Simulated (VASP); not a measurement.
VASP runs on CsCl (CsCl type) share one base input (PBE GGA, plane waves, VASP's PBE PAW potentials (set 64)) and change the settings named in each case.

File KPOINTS:
```
Automatic mesh
0
G
  6 6 6
```

INCAR:
```
SYSTEM=CsCl
PREC=Accurate; ENCUT=400; LREAL=F
LASPH=T
EDIFF=1E-6; NELM=100; ALGO=Normal
LMAXMIX=4
ISMEAR=0; SIGMA=0.05
GGA=PE
ISIF=2
LWAVE=F; LCHARG=F
```

File POSCAR:
```
CsCl
8.3270340
  0.4948238472   0.0000000000   0.0000000000
  0.0000000000   0.4859207972   0.0000000000
  0.0000000000   0.0000000000   0.5000000000
Cs Cl
1 1
direct
  0.0000000000   0.0000000000   0.0000000000
  0.5232910000   0.5000000000   0.5000000000
```

POTCAR, in this order: Cs_sv Cl (PBE.64 set). Program: vasp_std.

```
change          E(σ→0) (eV/atom)  largest force (eV/Å)  gap on the mesh (eV)    −TS (eV)
--------------  ----------------  --------------------  --------------------  ----------
base run                 -3.2576                 0.088                  5.23      0.0000
NELECT = 15.5            -3.0798                 0.114                  0.00     -0.0113
NELECT = 15.9         (withheld)            (withheld)                  0.00  (withheld)
NELECT = 15.98        (withheld)            (withheld)                  0.00  (withheld)
NELECT = 16.02           -3.2070                 0.091                  0.00     -0.0002
NELECT = 16.1            -2.9950                 0.098                  0.00     -0.0006
NELECT = 16.5            -1.8843                 0.122                  0.00     -0.0020
```

### Question
Complete the blanks.

### Answer

- NELECT = 15.9, E(σ→0) (eV/atom): -3.2397
- NELECT = 15.9, largest force (eV/Å): 0.096
- NELECT = 15.9, −TS (eV): -0.0032
- NELECT = 15.98, E(σ→0) (eV/atom): -3.2550
- NELECT = 15.98, largest force (eV/Å): 0.090
- NELECT = 15.98, −TS (eV): -0.0009

Charged cells carry a uniform compensating background. Unless said otherwise, spin-orbit coupling is left out, though it shifts the bands of the heavy elements here.

Left out are runs that ran out of time, are held back, or changed the cell or the kind of run, fixed moments of cells without a moment, rows past the twelfth, gaps on odd meshes, pressures of charged cells and columns that move by less than the noise.

The compound is CsCl in the CsCl type structure. The cell was not relaxed at this level, it is distorted from the ideal structure.
